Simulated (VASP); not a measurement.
A run of VASP 6.6.1 is set up as follows.

File INCAR:

```
PREC = Accurate
ENCUT = 520
EDIFF = 1E-6
ISMEAR = 0
SIGMA = 0.1
LREAL = False
LASPH = True
NELM = 60
ALGO = Fast
ISIF = 2
LWAVE = False
LCHARG = False
GGA = PE
NBANDS = 47
```

The input KPOINTS:

```
regular mesh
0
Gamma
  3 3 3
```

Contents of POSCAR:

```
Cs2KAlF6
1.0
   -0.0342910000      4.6213220000      4.5882420000
    4.6381490000      0.0014850000      4.5524660000
    4.6419990000      4.5893960000     -0.0023650000
Al K F Cs
1 1 6 2
Direct
    0.9939495049      0.0119552311      0.0167641957
    0.4994327003      0.4737555941      0.5282562559
    0.7839823004      0.2048569818      0.1623518945
    0.1942027940      0.8203554063      0.1613153731
    0.2213715182      0.7636218293      0.8150157350
    0.8419348566      0.1876566692      0.8035842308
    0.1674843079      0.1935213264      0.8451562480
    0.8364529125      0.8130718358      0.2149144118
    0.2184164493      0.2916648974      0.2270845957
    0.7668194785      0.7390562060      0.7617707810
```

Potentials or basis: VASP PAW PBE potentials, release 64 (Al, K_sv, F, Cs_sv).

Launch:

```sh
$ cat potpaw_PBE.64/Al/POTCAR potpaw_PBE.64/K_sv/POTCAR potpaw_PBE.64/F/POTCAR potpaw_PBE.64/Cs_sv/POTCAR > POTCAR
$ mpirun -np 1 vasp_std > vasp.out
```

(1) Predict the largest force.

(2) Estimate the pressure.

## Answers

(1) 6.808 eV/Å.

(2) 10.6 GPa.

The PBE single point behind this (10 atoms in its input) took 2.8 min of wall time on one MPI rank of AMD EPYC 9R45 (Zen 5). The host was shared with other jobs.
